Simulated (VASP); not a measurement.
OSZICAR of a VASP run on TlCl (CsCl type):

### OSZICAR
```
       N       E                     dE             d eps       ncg     rms          rms(c)
DAV:   1     0.989874628819E+02    0.98987E+02   -0.98192E+03   576   0.119E+03
DAV:   2    -0.233968519976E+01   -0.10133E+03   -0.98689E+02   692   0.245E+02
DAV:   3    -0.676691798873E+01   -0.44272E+01   -0.44204E+01   602   0.470E+01
DAV:   4    -0.680136681622E+01   -0.34449E-01   -0.34447E-01   674   0.501E+00
DAV:   5    -0.680184607515E+01   -0.47926E-03   -0.47926E-03   674   0.559E-01    0.301E+00
DAV:   6    -0.646377612849E+01    0.33807E+00   -0.69004E-01   634   0.495E+00    0.186E+00
DAV:   7    -0.643747607422E+01    0.26300E-01   -0.12345E-01   584   0.186E+00    0.113E+00
DAV:   8    -0.643455460506E+01    0.29215E-02   -0.18984E-02   590   0.107E+00    0.199E-01
DAV:   9    -0.643430443199E+01    0.25017E-03   -0.19491E-03   664   0.248E-01    0.960E-02
DAV:  10    -0.643443861846E+01   -0.13419E-03   -0.27451E-04   578   0.109E-01    0.294E-02
DAV:  11    -0.643443647091E+01    0.21476E-05   -0.12253E-05   724   0.235E-02    0.108E-02
DAV:  12    -0.643443676077E+01   -0.28986E-06   -0.11979E-06   590   0.881E-03    0.133E-03
DAV:  13    -0.643443675267E+01    0.81002E-08   -0.29331E-08   334   0.147E-03
   1 F= -.64344368E+01 E0= -.64344368E+01  d E =-.643444E+01
```

### Question
Which electronic solver shows in the log?

### Answer
It is blocked Davidson (ALGO = Normal, or the opening steps of other solvers). The INCAR had ALGO = Normal.

### Question
Can the final energy be trusted as converged?

### Answer
Self-consistency was reached. It stopped with EDIFF = 1E-7, NELM = 100, NSW = 30 and EDIFFG = -0.01 after 1 ionic step (PBEsol GGA, plane waves, VASP's PBE PAW potentials (set 64)).

The compound is TlCl in the CsCl type structure. This cell was strained or had an atom moved on purpose.
